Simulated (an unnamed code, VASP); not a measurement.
**Cross-check of HfS2 between VASP and the unnamed code**

One calculation is typed for both programs; each brings its own data sets. How far apart do they land? The cell is taken from a series of runs on this material, whose earlier steps may have relaxed, scaled, displaced or heated it; both programs get it as it stands.

Method: plane waves, with VASP 6.6.1 beside it; PBE, in the unnamed code.

### Step 1. The starting structure

The cell holds 3 atoms: 1 Hf and 2 S. Its edges and angles: a = 3.652 Å, b = 3.625 Å, c = 29.504 Å, α = 90.0°, β = 90.0°, γ = 120.2°. Vacuum lies along c.

### Step 2. VASP: zone-centre phonons, PBE

Second derivatives magnify differences that forces hide, and they need a tight electronic threshold.

Lines of VASP's logs that name or quote its potential files are left out.

Contents of INCAR:

```
SYSTEM = HfS2
PREC = Accurate
ENCUT = 500
EDIFF = 1E-08
NELM = 120
ISMEAR = 0
SIGMA = 0.01
LREAL = .FALSE.
ALGO = Normal
GGA = PE
NBANDS = 17
LASPH = .TRUE.
LORBIT = 11
LWAVE = .FALSE.
LCHARG = .FALSE.
ISIF = 2
IBRION = 8
GGA_COMPAT = .FALSE.
EFERMI = MIDGAP
NELMDL = -8
KPAR = 2
```

Contents of POSCAR:

```
HfS2
1.0
    3.6519282786      0.0000000000      0.0000000000
   -1.8259641393      3.1310360355      0.0000000000
    0.0000000000      0.0000000000     29.5040000000
Hf S
1 2
Direct
    0.0000000000      0.0000000000      0.3389370933
    0.3340970208      0.6681940417      0.3882393790
    0.6659029792      0.3318059583      0.2896348076
```

Contents of KPOINTS:

```
Automatic mesh
0
Gamma
9 9 1
0 0 0
```

Potentials, in the order of the species: Hf_pv and S (PBE family, release 64).

Launch:

```sh
$ mpirun -np 2 vasp_std
```

Numbers of over 12 decimals in the logs are rounded to 6 here.

The log of the run:

```text
[banner, memory and clock lines left out]
running    2 mpi-ranks, on    1 nodes
 distrk:  each k-point on    1 cores,    2 groups
 distr:  one band on    1 cores,    1 groups

 POSCAR found type information on POSCAR HfS
 POSCAR found :  2 types and       3 ions
 LDA part: xc-table for (Slater+PW92), standard interpolation
 POSCAR, INCAR and KPOINTS ok, starting setup
 FFT: planning ... GRIDC
 FFT: planning ... GRID_SOFT
 FFT: planning ... GRID
 WAVECAR not read
 entering main loop
       N       E                     dE             d eps       ncg     rms          rms(c)
DAV:   1     0.110896216701E+03    0.11090E+03   -0.89002E+03  1058   0.882E+02
DAV:   2    -0.894522557481E+01   -0.11984E+03   -0.11591E+03  1163   0.166E+02
DAV:   3    -0.245284202309E+02   -0.15583E+02   -0.15533E+02  1127   0.585E+01
DAV:   4    -0.247902412755E+02   -0.26182E+00   -0.26107E+00  1235   0.954E+00
DAV:   5    -0.247967017358E+02   -0.64605E-02   -0.64567E-02  1236   0.144E+00
DAV:   6    -0.247969739578E+02   -0.27222E-03   -0.27192E-03  1236   0.294E-01
DAV:   7    -0.247969882337E+02   -0.14276E-04   -0.14268E-04  1252   0.644E-02
DAV:   8    -0.247969890045E+02   -0.77075E-06   -0.77064E-06  1228   0.148E-02    0.485E+01
DAV:   9    -0.230295324978E+02    0.17675E+01   -0.51282E+00   997   0.107E+01    0.364E+01
DAV:  10    -0.230698131924E+02   -0.40281E-01   -0.25191E+00  1169   0.898E+00    0.890E+00
DAV:  11    -0.229225670791E+02    0.14725E+00   -0.62638E-01  1083   0.443E+00    0.260E+00
DAV:  12    -0.229208725586E+02    0.16945E-02   -0.48827E-02  1254   0.132E+00    0.712E-01
DAV:  13    -0.229206106715E+02    0.26189E-03   -0.45819E-03  1087   0.360E-01    0.335E-01
DAV:  14    -0.229203258586E+02    0.28481E-03   -0.46195E-04  1279   0.120E-01    0.170E-01
[...]
DAV:  23    -0.229208373578E+02   -0.46612E-05   -0.85461E-08  1099   0.955E-04    0.416E-04
DAV:  24    -0.229208426453E+02   -0.52875E-05   -0.16913E-07  1037   0.925E-04    0.109E-03
DAV:  25    -0.229208440579E+02   -0.14126E-05   -0.22006E-08  1088   0.330E-04    0.997E-04
DAV:  26    -0.229208449337E+02   -0.87577E-06   -0.99117E-09   916   0.261E-04    0.383E-05
DAV:  27    -0.229208450904E+02   -0.15670E-06   -0.47064E-10  1059   0.996E-05    0.779E-05
DAV:  28    -0.229208451517E+02   -0.61379E-07    0.12240E-10   850   0.475E-05    0.113E-04
DAV:  29    -0.229208451820E+02   -0.30214E-07    0.11316E-10   832   0.381E-05    0.444E-05
DAV:  30    -0.229208451838E+02   -0.18013E-08    0.25339E-10   865   0.140E-05
   1 F= -.22920845E+02 E0= -.22920845E+02  d E =0.000000E+00
 Linear response reoptimize wavefunctions to high precision
DAV:   1    -0.229208451868E+02   -0.30500E-08    0.26455E-10   869   0.126E-05
DAV:   2    -0.229208451869E+02   -0.60936E-10    0.25696E-10   737   0.327E-06
 Linear response DOF=           6
 Linear response progress:
  Degree of freedom:   1/  6
       N       E                     dE             d eps       ncg     rms          rms(c)
RMM:   1    -0.222469233994E+00   -0.22247E+00    0.36756E+00   958   0.119E+01
RMM:   2    -0.224560065964E+00   -0.20908E-02   -0.37471E-02  1323   0.128E+00    0.498E-01
RMM:   3    -0.223985344704E+00    0.57472E-03   -0.16628E-03  1718   0.208E-01    0.212E-01
RMM:   4    -0.223549887467E+00    0.43546E-03   -0.16978E-04  1801   0.776E-02    0.135E-01
RMM:   5    -0.223110586821E+00    0.43930E-03   -0.50879E-05  1672   0.501E-02    0.927E-03
RMM:   6    -0.223090043712E+00    0.20543E-04   -0.38159E-06  1822   0.118E-02    0.611E-03
RMM:   7    -0.223096137977E+00   -0.60943E-05   -0.95414E-07  1812   0.536E-03    0.509E-03
RMM:   8    -0.223090070156E+00    0.60678E-05   -0.57614E-08  1836   0.208E-03    0.209E-03
RMM:   9    -0.223089230700E+00    0.83946E-06    0.15632E-06  1910   0.850E-04    0.798E-05
RMM:  10    -0.223089174511E+00    0.56189E-07    0.67043E-07  2036   0.292E-04    0.537E-05
RMM:  11    -0.223089277552E+00   -0.10304E-06    0.46723E-07  1961   0.147E-04    0.374E-05
RMM:  12    -0.223089240728E+00    0.36823E-07    0.25150E-07  1992   0.885E-05    0.958E-06
RMM:  13    -0.223089221462E+00    0.19266E-07    0.14595E-07  1930   0.606E-05    0.108E-05
RMM:  14    -0.223089203022E+00    0.18440E-07    0.65094E-08  2045   0.461E-05    0.879E-06
[...]
RMM:   7    -0.222711479010E+00   -0.39735E-05   -0.86113E-07  1860   0.517E-03    0.577E-03
RMM:   8    -0.222704936737E+00    0.65423E-05    0.27848E-06  1869   0.210E-03    0.178E-03
RMM:   9    -0.222703743225E+00    0.11935E-05    0.20382E-06  1933   0.861E-04    0.371E-04
RMM:  10    -0.222703596276E+00    0.14695E-06    0.13199E-06  2059   0.347E-04    0.739E-05
RMM:  11    -0.222703755021E+00   -0.15875E-06    0.69239E-07  1926   0.178E-04    0.549E-05
RMM:  12    -0.222703681821E+00    0.73200E-07    0.27366E-07  2070   0.111E-04    0.327E-05
RMM:  13    -0.222703656342E+00    0.25479E-07    0.13182E-07  2074   0.814E-05    0.221E-05
RMM:  14    -0.222703631046E+00    0.25297E-07    0.49275E-08  1992   0.650E-05    0.549E-06
RMM:  15    -0.222703623471E+00    0.75749E-08    0.23136E-08  1782   0.569E-05    0.910E-06
 first order change of Fermi-energy   0.20144E-02
 force on displaced ion       1 direction 2 :   0.000  -3.447  -0.260
 Linear response progress:
  Degree of freedom:   3/  6
[...]
force on displaced ion       1 direction 3 :   0.000  -0.260 -17.329
 Linear response progress:
  Degree of freedom:   4/  6
       N       E                     dE             d eps       ncg     rms          rms(c)
RMM:   1    -0.103048489380E+00   -0.10305E+00    0.20486E-02  3472   0.192E+00
RMM:   2    -0.103177927163E+00   -0.12944E-03   -0.31811E-03  2381   0.340E-01    0.458E-01
RMM:   3    -0.103564801308E+00   -0.38687E-03   -0.45403E-04  2432   0.109E-01    0.274E-01
RMM:   4    -0.104293030039E+00   -0.72823E-03   -0.38806E-04  2386   0.968E-02    0.257E-02
RMM:   5    -0.104112061263E+00    0.18097E-03   -0.29701E-05  2493   0.271E-02    0.155E-02
RMM:   6    -0.104091025527E+00    0.21036E-04   -0.31457E-06  2580   0.872E-03    0.727E-03
RMM:   7    -0.104133292390E+00   -0.42267E-04   -0.12975E-06  2374   0.524E-03    0.261E-03
RMM:   8    -0.104125683702E+00    0.76087E-05   -0.10493E-07  2541   0.129E-03    0.184E-03
RMM:   9    -0.104124460852E+00    0.12228E-05   -0.49595E-08  2629   0.383E-04    0.142E-03
RMM:  10    -0.104119469416E+00    0.49914E-05   -0.15395E-07  2274   0.884E-04    0.790E-04
RMM:  11    -0.104118900363E+00    0.56905E-06   -0.40559E-07  2572   0.238E-04    0.214E-04
RMM:  12    -0.104119074748E+00   -0.17439E-06   -0.16639E-07  2675   0.708E-05    0.143E-04
RMM:  13    -0.104119389583E+00   -0.31483E-06   -0.15186E-07  2385   0.612E-05    0.170E-05
RMM:  14    -0.104119467655E+00   -0.78072E-07   -0.93740E-08  2571   0.391E-05    0.122E-05
RMM:  15    -0.104119425442E+00    0.42212E-07   -0.10972E-07  2592   0.273E-05    0.457E-06
RMM:  16    -0.104119440564E+00   -0.15121E-07   -0.15615E-07  2404   0.234E-05    0.784E-07
RMM:  17    -0.104119442184E+00   -0.16202E-08   -0.15334E-07  1727   0.223E-05    0.122E-06
RMM:  18    -0.104119440687E+00    0.14972E-08   -0.15788E-07  1590   0.222E-05    0.558E-07
RMM:  19    -0.104119438963E+00    0.17238E-08   -0.16015E-07  1581   0.222E-05    0.244E-07
RMM:  20    -0.104119439222E+00   -0.25926E-09   -0.15948E-07  1653   0.222E-05    0.674E-08
 first order change of Fermi-energy  -0.43063E-03
 force on displaced ion       2 direction 1 :  -4.487   0.006  -0.001
 Linear response progress:
  Degree of freedom:   5/  6
       N       E                     dE             d eps       ncg     rms          rms(c)
RMM:   1    -0.102720201861E+00   -0.10272E+00    0.20943E-02  2102   0.192E+00
RMM:   2    -0.102940873754E+00   -0.22067E-03   -0.32723E-03  1446   0.346E-01    0.458E-01
RMM:   3    -0.103327899429E+00   -0.38703E-03   -0.43671E-04  1484   0.109E-01    0.274E-01
RMM:   4    -0.104054961586E+00   -0.72706E-03   -0.37642E-04  1434   0.961E-02    0.256E-02
RMM:   5    -0.103877409480E+00    0.17755E-03   -0.28682E-05  1518   0.268E-02    0.155E-02
RMM:   6    -0.103855551600E+00    0.21858E-04   -0.31548E-06  1578   0.877E-03    0.729E-03
RMM:   7    -0.103897136321E+00   -0.41585E-04   -0.11559E-06  1422   0.512E-03    0.264E-03
RMM:   8    -0.103890300724E+00    0.68356E-05   -0.34156E-08  1563   0.124E-03    0.187E-03
RMM:   9    -0.103888927882E+00    0.13728E-05    0.84104E-08  1598   0.396E-04    0.143E-03
RMM:  10    -0.103884348955E+00    0.45789E-05   -0.30378E-08  1410   0.839E-04    0.733E-04
RMM:  11    -0.103883807946E+00    0.54101E-06   -0.18108E-07  1565   0.233E-04    0.200E-04
RMM:  12    -0.103883973052E+00   -0.16511E-06   -0.50860E-08  1609   0.782E-05    0.133E-04
RMM:  13    -0.103884192799E+00   -0.21975E-06   -0.33855E-08  1509   0.583E-05    0.488E-05
RMM:  14    -0.103884368228E+00   -0.17543E-06    0.43009E-09  1487   0.557E-05    0.145E-05
RMM:  15    -0.103884341042E+00    0.27186E-07    0.32279E-08  1529   0.358E-05    0.343E-06
RMM:  16    -0.103884316629E+00    0.24413E-07   -0.46491E-08  1504   0.333E-05    0.692E-06
RMM:  17    -0.103884337198E+00   -0.20570E-07   -0.56531E-08  1526   0.338E-05    0.464E-06
RMM:  18    -0.103884325201E+00    0.11998E-07   -0.34875E-08  1425   0.316E-05    0.679E-07
RMM:  19    -0.103884325356E+00   -0.15484E-09   -0.48259E-08  1262   0.302E-05    0.772E-07
 first order change of Fermi-energy  -0.71205E-01
 force on displaced ion       2 direction 2 :  -0.000  -4.557  -0.126
 Linear response progress:
  Degree of freedom:   6/  6
       N       E                     dE             d eps       ncg     rms          rms(c)
RMM:   1    -0.144818702806E+00   -0.14482E+00    0.15372E-02  2099   0.189E+00
RMM:   2    -0.143018478481E+00    0.18002E-02   -0.32273E-03  1436   0.340E-01    0.562E-01
RMM:   3    -0.143023583804E+00   -0.51053E-05   -0.54492E-04  1497   0.105E-01    0.305E-01
RMM:   4    -0.143185420128E+00   -0.16184E-03   -0.16395E-04  1534   0.531E-02    0.534E-02
RMM:   5    -0.143149010425E+00    0.36410E-04   -0.92845E-06  1577   0.151E-02    0.158E-02
RMM:   6    -0.143086023054E+00    0.62987E-04   -0.35737E-06  1410   0.828E-03    0.355E-03
RMM:   7    -0.143100692134E+00   -0.14669E-04   -0.59056E-07  1482   0.266E-03    0.258E-03
RMM:   8    -0.143106521478E+00   -0.58293E-05   -0.63332E-07  1541   0.199E-03    0.926E-04
RMM:   9    -0.143101102628E+00    0.54188E-05   -0.15035E-07  1465   0.847E-04    0.857E-04
RMM:  10    -0.143098635401E+00    0.24672E-05   -0.17483E-07  1579   0.781E-04    0.277E-04
RMM:  11    -0.143099446701E+00   -0.81130E-06    0.35895E-07  1525   0.243E-04    0.185E-04
RMM:  12    -0.143098830960E+00    0.61574E-06    0.60401E-07  1637   0.470E-04    0.219E-04
RMM:  13    -0.143098433076E+00    0.39788E-06    0.69104E-07  1533   0.171E-04    0.138E-04
RMM:  14    -0.143098252678E+00    0.18040E-06    0.72357E-07  1637   0.167E-04    0.443E-05
[...]
RMM:  20    -0.143098216312E+00   -0.71872E-08    0.62180E-07  1447   0.695E-05    0.192E-06
RMM:  21    -0.143098216014E+00    0.29768E-09    0.63123E-07  1421   0.652E-05    0.792E-07
RMM:  22    -0.143098216152E+00   -0.13796E-09    0.63925E-07  1369   0.639E-05    0.352E-07
RMM:  23    -0.143098217052E+00   -0.89994E-09    0.63627E-07  1243   0.632E-05    0.352E-07
RMM:  24    -0.143098216517E+00    0.53512E-09    0.63836E-07  1438   0.637E-05    0.173E-07
RMM:  25    -0.143098216400E+00    0.11662E-09    0.63646E-07  1137   0.628E-05    0.216E-07
RMM:  26    -0.143098216728E+00   -0.32734E-09    0.63805E-07  1058   0.628E-05    0.112E-07
RMM:  27    -0.143098217055E+00   -0.32760E-09    0.63800E-07  1055   0.628E-05    0.469E-08
 first order change of Fermi-energy  -0.35086E+00
 force on displaced ion       2 direction 3 :  -0.000  -0.116 -10.261
 Linear response finished
```

Parts of OUTCAR (step 2):

```text
ion  position               nearest neighbor table
   1  0.000  0.000  0.339-   3 2.55   2 2.55   3 2.56   2 2.56   3 2.56   2 2.56
   2  0.334  0.668  0.388-   1 2.55   1 2.56   1 2.56
   3  0.666  0.332  0.290-   1 2.55   1 2.56   1 2.56

  LATTYP: Found a base centered orthorhombic cell.
 ALAT       =     3.6519282786
 B/A-ratio  =     1.7147302995
 C/A-ratio  =     8.0790195615

 Subroutine GETGRP returns: Found  4 space group operations
 (whereof  2 operations were pure point group operations)

The static configuration has the point symmetry C_1h.
 The point group associated with its full space group is C_2h.

 Found     25 irreducible k-points:

   k-points           NKPTS =     25   k-points in BZ     NKDIM =     25   number of bands    NBANDS=     17

   dimension x,y,z NGX =    28 NGY =   28 NGZ =  216
   dimension x,y,z NGXF=    56 NGYF=   56 NGZF=  432

   ENCUT  =  500.0 eV  36.75 Ry    6.06 a.u.   6.66  6.61 53.79*2*pi/ulx,y,z

   NELECT =      22.0000    total number of electrons

 k-points in reciprocal lattice and weights: Automatic mesh
   0.00000000  0.00000000  0.00000000       0.012
   0.11111111 -0.00000000  0.00000000       0.049
   0.22222222 -0.00000000  0.00000000       0.049
   0.33333333  0.00000000  0.00000000       0.049
   0.44444444 -0.00000000  0.00000000       0.049
   0.00000000  0.11111111  0.00000000       0.025
   0.11111111  0.11111111  0.00000000       0.049
   0.22222222  0.11111111  0.00000000       0.049
   0.33333333  0.11111111  0.00000000       0.049
[...]
0.00000000  0.44444444  0.00000000       0.025
   0.11111111  0.44444444  0.00000000       0.025

 average (electrostatic) potential at core
       1 -46.9582       2 -94.8233       3 -94.8234

  Total       -0.1571780      0.3148978     -0.2178723      0.0000000     -0.0046379      0.0000000
  in kB       -0.7464681      1.4955090     -1.0347163      0.0000000     -0.0220264      0.0000000
  external PRESSURE =      -0.0952251 kB  Pullay stress =       0.0000000 kB

  energy-cutoff  :      500.00
  volume of cell :      337.36
      direct lattice vectors                 reciprocal lattice vectors
     3.651928279  0.000000000  0.000000000     0.273827941  0.159691551  0.000000000
    -1.825964139  3.131036036  0.000000000     0.000000000  0.319383102  0.000000000
     0.000000000  0.000000000 29.504000000     0.000000000  0.000000000  0.033893709

 POSITION                                       TOTAL-FORCE (eV/Angst)
 -----------------------------------------------------------------------------------
      0.00000      0.00000     10.00000         0.000000      0.000000     -0.000000
     -0.00000      2.09214     11.45461         0.000000     -0.001655     -0.067484
      1.82596      1.03890      8.54539        -0.000000      0.001655      0.067484
 -----------------------------------------------------------------------------------
    total drift:                                0.000000     -0.000000      0.000019

 Eigenvectors and eigenvalues of the dynamical matrix
 ----------------------------------------------------

   1 f  =    9.506236 THz    59.729445 2PiTHz  317.093913 cm-1    39.314617 meV
             X         Y         Z           dx          dy          dz
      0.000000  0.000000 10.000000    -0.000000   -0.000000   -0.000000
     -0.000000  2.092140 11.454615     0.000000   -0.016101   -0.706923
      1.825964  1.038896  8.545385    -0.000000    0.016101    0.706923

   2 f  =    9.477194 THz    59.546967 2PiTHz  316.125168 cm-1    39.194508 meV
             X         Y         Z           dx          dy          dz
      0.000000  0.000000 10.000000    -0.000000    0.009799    0.513961
     -0.000000  2.092140 11.454615     0.000000   -0.012103   -0.606405
      1.825964  1.038896  8.545385    -0.000000   -0.012103   -0.606405

   3 f  =    7.496529 THz    47.102082 2PiTHz  250.057295 cm-1    31.003139 meV
             X         Y         Z           dx          dy          dz
      0.000000  0.000000 10.000000    -0.000000   -0.000000   -0.000000
     -0.000000  2.092140 11.454615    -0.000000    0.706923   -0.016101
      1.825964  1.038896  8.545385     0.000000   -0.706923    0.016101

   4 f  =    7.460340 THz    46.874701 2PiTHz  248.850169 cm-1    30.853475 meV
             X         Y         Z           dx          dy          dz
      0.000000  0.000000 10.000000    -0.000000   -0.000000    0.000000
     -0.000000  2.092140 11.454615    -0.707107   -0.000000    0.000000
      1.825964  1.038896  8.545385     0.707107    0.000000   -0.000000

   5 f  =    4.235995 THz    26.615539 2PiTHz  141.297570 cm-1    17.518658 meV
             X         Y         Z           dx          dy          dz
      0.000000  0.000000 10.000000    -0.000000    0.512416   -0.010458
     -0.000000  2.092140 11.454615     0.000000   -0.607059    0.011824
      1.825964  1.038896  8.545385     0.000000   -0.607059    0.011824

   6 f  =    4.160369 THz    26.140371 2PiTHz  138.774981 cm-1    17.205897 meV
             X         Y         Z           dx          dy          dz
      0.000000  0.000000 10.000000     0.513565    0.000000   -0.000000
     -0.000000  2.092140 11.454615    -0.606734   -0.000000    0.000000
      1.825964  1.038896  8.545385    -0.606734   -0.000000    0.000000

   7 f/i=    0.000008 THz     0.000050 2PiTHz    0.000265 cm-1     0.000033 meV
             X         Y         Z           dx          dy          dz
      0.000000  0.000000 10.000000    -0.000000    0.167160   -0.841267
     -0.000000  2.092140 11.454615    -0.000000    0.070851   -0.356573
      1.825964  1.038896  8.545385    -0.000000    0.070851   -0.356573

   8 f/i=    0.002737 THz     0.017196 2PiTHz    0.091291 cm-1     0.011319 meV
             X         Y         Z           dx          dy          dz
      0.000000  0.000000 10.000000     0.858051   -0.000000   -0.000000
     -0.000000  2.092140 11.454615     0.363145   -0.000000   -0.000000
      1.825964  1.038896  8.545385     0.363145   -0.000000   -0.000000

   9 f/i=    0.008971 THz     0.056368 2PiTHz    0.299249 cm-1     0.037102 meV
             X         Y         Z           dx          dy          dz
      0.000000  0.000000 10.000000    -0.000000   -0.842253   -0.167348
     -0.000000  2.092140 11.454615    -0.000000   -0.355406   -0.070629
      1.825964  1.038896  8.545385    -0.000000   -0.355406   -0.070629

 ELASTIC MODULI CONTR FROM IONIC RELAXATION (kBar)
 Direction    XX          YY          ZZ          XY          YZ          ZX
 --------------------------------------------------------------------------------
 XX         -88.5129    -59.7567   -133.4106      0.0000     46.1324     -0.0000
 YY         -59.7567    -90.3252   -133.7379      0.0000    -50.7298     -0.0000
 ZZ        -133.4106   -133.7379   -239.2372      0.0000     -2.0017     -0.0000
 XY           0.0000      0.0000      0.0000    -15.0770      0.0000     44.9056
 YZ          46.1324    -50.7298     -2.0017      0.0000   -158.1605     -0.0000
 ZX          -0.0000     -0.0000     -0.0000     44.9056     -0.0000   -133.7475
 --------------------------------------------------------------------------------
```

(Continued in part 2 of 2.)

[Lines on the potential files, build, host, timing and source positions are cut from VASP's logs without a mark.]

[Logs are printed without paths, hosts, clocks, repeated set-up lines and the standing remarks that a program may print on its own settings, such as how far it seeks lower states.]

[Hosts, paths, dates, database ids (printed as entryN), source tags and the programs' standing remarks are cut or masked in the printed files.]

[VASP runs that did not converge can be left out without a line of their own.]
